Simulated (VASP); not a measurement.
VASP input:

### POSCAR
```
ZnAu
1.0
  3.1500500000   0.0000000000   0.0000000000
  0.0000000000   3.1500500000   0.0000000000
  0.0000000000   0.0000000000   3.1500500000
Zn Au
1 1
Cart
  1.5657103021   1.5270654887   1.6387631117
  0.0093146978   0.0479595112  -0.0637381117
```

**INCAR**
```
ALGO = Normal
EDIFF = 1E-6
ENCUT = 300
GGA = PE
ISIF = 2
ISMEAR = -1
LASPH = .TRUE.
LCHARG = .FALSE.
LMAXMIX = 6
LREAL = .FALSE.
LWAVE = .FALSE.
NELM = 100
PREC = Accurate
SIGMA = 0.1
SYSTEM = ZnAu
```

**KPOINTS**
```
K-points
0
Gamma
 8 8 8
0 0 0
```

POTCAR, in this order: Zn Au (PBE.64 set). Program: vasp_std.

Problem. Translate this PBE calculation to the unnamed code.

Solution. One equivalent input (not run):
Unnamed-code input:
```yaml
crystal:
  lattice:
    - [3.1500500, 0.0000000, 0.0000000]
    - [0.0000000, 3.1500500, 0.0000000]
    - [0.0000000, 0.0000000, 3.1500500]
  atoms:
    - { symbol: Zn, position: [0.4970430, 0.4847750, 0.5202340] }
    - { symbol: Au, position: [0.0029570, 0.0152250, -0.0202340] }
kpoints:
  mp_grid: { grid: [8, 8, 8] }
hamiltonian:
  xc: pbe
  pseudopotentials: { kind: paw }
scf:
  occupations: { method: fermi_dirac, width: 0.1 }
  max_iter: 100
output: { forces: true, stress: true, eigenvalues: true }
```
What does not carry over: each code has its own PAW files, so the cut-off isn't converted (ENCUT is set for VASP's; basis.ecutwfc is left out, and the unnamed code then takes the one that its files recommend); the unnamed code stops its SCF on the density residual and VASP on the energy change (EDIFF).

The structure comes from a computed database's ZnAu entry; how it stands against other phases isn't given here. The cell was not relaxed at this level, atoms are displaced from their ideal sites.
